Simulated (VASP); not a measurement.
Computed with TPSS meta-GGA, VASP's PBE PAW potentials (set 64) (plane waves; VASP 6.6.1). For the first row: Run with 520 eV cut-off, 10×10×10 Γ-centred mesh, first-order Methfessel-Paxton smearing of 0.10 eV, potentials In_d As.

```tsv
system	energy (eV/atom)
InAs (zinc blende)	-11.9475
In atom	-8.3495
As atom	-9.8567
```

Atoms are spin-polarised in a large box without symmetry, with the spin fixed by Hund's rule, and may not be in the lowest state of each functional; no zero-point energy is added.

What is the cohesive energy per atom of InAs?

The references average (1×(-8.3495) + 1×(-9.8567))/2 = -9.1031 eV, so the cohesive energy is -9.1031 − (-11.9475) = 2.844 eV/atom.
